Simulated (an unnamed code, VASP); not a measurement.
## Cross-check of WO2 between VASP and the unnamed code

Wanted: the spread between two codes on one cell, functional and k mesh. The cell is taken from a series of runs on this material, whose earlier steps may have relaxed, scaled, displaced or heated it; both programs get it as it stands.

Method: plane waves, with VASP 6.6.1 beside it; LDA, in the unnamed code.

## Step 1: Starting point

The cell holds 3 atoms: 1 W and 2 O. Cell: a = 2.793 Å, b = 2.751 Å, c = 28.700 Å, α = 90.0°, β = 90.0°, γ = 120.5°. Vacuum lies along c.

## Step 2: unnamed code: zone-centre phonons, LDA, pair 1

The unnamed code runs on its PAW soft_1 files.

Second derivatives magnify differences that forces hide, and they need a tight electronic threshold.

input.yaml reads:

```yaml
crystal:
  lattice:
    - [2.7927259918, 0.0, 0.0]
    - [-1.3963629959, 2.3702002216, 0.0]
    - [0.0, 0.0, 28.7]
  atoms:
    - { symbol: W, position: [0.3327150179, 0.6654300357, 0.3484320557] }
    - { symbol: O, position: [0.6669758244, 0.3339516488, 0.3910924371] }
    - { symbol: O, position: [0.6669758244, 0.3339516488, 0.3057716744] }
  periodic: [true, true, false]
kpoints:
  mp_grid: { grid: [12, 12, 1] }
hamiltonian:
  xc: lda
  pseudopotentials: { kind: paw, paw: { folder: soft_1 }, xc_functional: pbe }
scf:
  occupations: { method: fixed }
output:
  eigenvalues: true
phonons:
  method: dfpt
```

Run with:

```bash
dft run input.yaml --threads 4 --pin off --max-ram 16384MiB --backend cpu --events-out ev --progress --plain --runs-dir out
```

Numbers of over 12 decimals in the logs are rounded to 6 here.

What it wrote:

```text
Warning: crystal.symmetry: narrowed to the stabiliser of the run's FFT grids — unitary ops 4 → 2. A phonons.method: dfpt run fills in the rows of the dynamical matrix that it does not solve by its symmetry operations, which is exact only for operations that map its FFT grids onto themselves: filled in by any other, the frequencies could depend on the order in which like atoms are typed, or, by more than the grids' own error, on where the crystal sits among the grids' points. Excluded: 2 operations. The run can therefore solve more perturbations, solve them on more k-points, or both, and cost more. [rest of the remark cut]
Engine: dft, aarch64-unknown-linux-gnu
Pseudopotentials: kind: paw
Pseudopotential: W, paw, valence charge 14, recommended cutoff 420 eV (normal), soft_1/W.paw
Pseudopotential: O, paw, valence charge 6, recommended cutoff 420 eV (normal), soft_1/O.paw
Functional definition: SPW92
  exchange = slater_x
  correlation = pw_c
Crystal: 3 atoms, lattice volume = 189.974 Å³
Basis set: ecut = 420 eV, 3725 PW (Γ), exchange–correlation on 40×40×384 points (8 copies of the dense FFT grid, shifted against one another)
Bands: 17, of which v1, the nominal top of the filled ones, is band 13 counted from 1 (12 counted from 0)
Symmetry: 4 space group operations
k-points: 43 of 144 (irreducible under 2 space group operations, time reversal used)
Non-local potential: W, projectors of the file, l = 0: 3, l = 1: 2, l = 2: 2, l = 3: 1
Non-local potential: O, projectors of the file, l = 0: 2, l = 1: 2, l = 2: 1
PAW form: soft (Blöchl's): semilocal exchange-correlation on the pseudo side does not see the compensation charge
PAW frozen core: W, regenerated for the run's functional, and the local potential with it (the file was generated under x = pbe(κ = 0.804, μ = 0.219515), c = pbe(β = 0.066725))
PAW frozen core: O, regenerated for the run's functional, and the local potential with it (the file was generated under x = pbe(κ = 0.804, μ = 0.219515), c = pbe(β = 0.066725))
PAW one-centre angular grid: W, 590 points (default); XC on 64 Gauss nodes
PAW one-centre angular grid: O, 110 points (default); XC on 64 Gauss nodes
Initial density: superposition of atomic densities (neutral atoms: chi_scale 0, normalization atom)
Initial wavefunctions: pseudopotential atomic-orbital guess
Functional: x = slater, c = lda
SCF iter   1: F=—  HF=-11244.238941 eV  |F-HF|=—  |Δ(HF+E_count)|=         —  Δρ=6.69e-2  dr2=8.76e0  ethr=3.10e-3  ⟨swp⟩=7.9  Hψ=5188  notcnv=0  defer=72
preconditioner: auto → none  [insulator: Δε(μ)=1.863 eV  Ē_g=13.681 eV  n_scr=16 (ndim 8)  ℏωp=11.4 eV  f_vac=0.800  ε∞_Penn≈1.7]
SCF iter   2: F=—  HF=-11244.380473 eV  |F-HF|=—  |Δ(HF+E_count)|=   1.42e-1  Δρ=7.53e-2  dr2=1.20e1  ethr=3.10e-3  ⟨swp⟩=6.9  Hψ=3505  notcnv=0  defer=66
SCF iter   3: F=—  HF=-11242.166872 eV  |F-HF|=—  |Δ(HF+E_count)|=    2.21e0  Δρ=1.28e-2  dr2=1.06e-1  ethr=3.10e-3  ⟨swp⟩=5.8  Hψ=2771  notcnv=0  defer=63
SCF iter   4: F=—  HF=-11242.144686 eV  |F-HF|=—  |Δ(HF+E_count)|=   2.22e-2  Δρ=5.08e-3  dr2=2.34e-2  ethr=4.08e-4  ⟨swp⟩=4.0  Hψ=1945  notcnv=0  defer=81
SCF iter   5: F=—  HF=-11242.139720 eV  |F-HF|=—  |Δ(HF+E_count)|=   4.97e-3  Δρ=7.37e-4  dr2=1.06e-3  ethr=9.00e-5  ⟨swp⟩=4.1  Hψ=1628  notcnv=0  defer=86
SCF iter   6: F=—  HF=-11242.139551 eV  |F-HF|=—  |Δ(HF+E_count)|=   1.69e-4  Δρ=2.14e-4  dr2=3.91e-5  ethr=4.07e-6  ⟨swp⟩=3.7  Hψ=1803  notcnv=0  defer=86
SCF iter   7: F=—  HF=-11242.139542 eV  |F-HF|=—  |Δ(HF+E_count)|=   9.44e-6  Δρ=2.53e-5  dr2=4.86e-7  ethr=1.50e-7  ⟨swp⟩=4.3  Hψ=1936  notcnv=0  defer=85
SCF iter   8: F=—  HF=-11242.139646 eV  |F-HF|=—  |Δ(HF+E_count)|=   1.04e-4  Δρ=5.21e-6  dr2=2.46e-8  ethr=1.87e-9  ⟨swp⟩=3.8  Hψ=1786  notcnv=0  defer=84
SCF iter   9: F=—  HF=-11242.139646 eV  |F-HF|=—  |Δ(HF+E_count)|=   8.61e-9  Δρ=9.87e-7  dr2=7.46e-10  ethr=9.47e-11  ⟨swp⟩=3.7  Hψ=1636  notcnv=0  defer=84
SCF iter  10: F=-11242.139646 eV  HF=-11242.139646 eV  |F-HF|=5.28e-11  |Δ(HF+E_count)|=  1.64e-10  Δρ=1.85e-7  dr2=4.50e-11  ethr=1.00e-12  ⟨swp⟩=21.6  Hψ=8249  notcnv=0
SCF 1 converged in 10 iterations: F = -11242.139646 eV  dr2 = 4.50e-11
  greatest PAW one-centre occupation: 0.999 electrons in one spin orbital (limit 2), on the W atom at site 0 (counted from 0), in its partial waves of l = 0
DFPT response loops at Γ: preconditioner auto → none (the input reference at scf.mixing.eps_inf says where Resta's filter doesn't serve); β = 0.50; Broyden in place of MSR1
SCF converged after 10 iterations
Free energy (F): -11242.139646 eV
Harris-Foulkes:  -11242.139646 eV  (|F-HF|=5.28e-11)
Internal energy: -11242.139646 eV  (E = F + TS)
E sigma→0 (E₀):  -11242.139646 eV
Fermi energy:    -6.682445 eV
--- Per-component energies (eV) ---
  E_band       = -713.113525
  E_kinetic    = 760.071183
  E_local      = -57412.853988  (includes V_loc(G=0)·N_el)
  E_nonlocal   = 88.725318
  E_hartree    = 28259.600781
  E_xc         = -407.060392
  E_vxc        = -412.979431  (∫ρ·V_xc dr)
  E_paw        = -8627.417268  (= ΣΔE_a)
  E_vpaw       = -255.279829  (= ΣTr[D̂ρ^β])
  E_aug_tail   = 0.001765  (compensation charges beyond the density's cutoff)
  E_ewald      = 26096.315862
  E_core_change = 0.477092  (= ΣΔE_core)
  E_smearing   = -0.000000  (= −TS)
  E_closure    = 0.000000  (closes the sum)
  Σ components = -11242.139646   (vs F -11242.139646, Δ=0.00e0)
--- Band table (eV; the first three rows and the last of 43) ---
  k-point 0: bands = [... 9 lower, -11.3038, -11.1995, -10.3842, -6.6824, -4.7473, -4.4388, -3.5119, -3.3875]
  k-point 1: bands = [... 9 lower, -11.5444, -11.4633, -10.1549, -6.8957, -4.7088, -4.3412, -3.5389, -3.2986]
  k-point 2: bands = [... 9 lower, -12.1081, -11.8601, -9.9676, -7.5383, -4.5524, -4.0394, -3.6672, -2.7597]
  k-point 42: bands = [... 9 lower, -11.7699, -11.5860, -10.2336, -8.8087, -4.1403, -2.2500, -2.1585, -1.3668]
--- Phonons (Γ-DFPT): 9 representative perturbations + reference, on 43 of 144 k-points (Σ response iterations 40) ---
  ASR residual: 3.289e-4 → 0.000e0 eV/Å²; symmetrization residual: 4.176e-6 eV/Å²
  The last average, over the group as it would stand without the narrowing to the FFT grids, took up to 7.436e-7 eV/Å² of the zone centre's force constants
  ASR residual per site (eV/Å²): 9.80e-5 3.27e-4 3.29e-4
  Γ frequencies (cm⁻¹): 0.00 0.00 0.00 508.05 515.26 517.49 528.68 732.92 736.62
  non-analytic LO–TO correction: not included (Born effective charges unavailable; polar crystals: no LO–TO splitting at Γ)
```

Wall time 30 s (4 threads of Arm Neoverse V2, shared host); peak memory 0.72 GiB.

(Continued in part 2 of 3.)

[Lines on the potential files, build, host, timing and source positions are cut from VASP's logs without a mark.]

[Logs are printed without paths, hosts, clocks, repeated set-up lines and the standing remarks that a program may print on its own settings, such as how far it seeks lower states.]

[Hosts, paths, dates, database ids (printed as entryN), source tags and the programs' standing remarks are cut or masked in the printed files.]

[VASP runs that did not converge can be left out without a line of their own.]
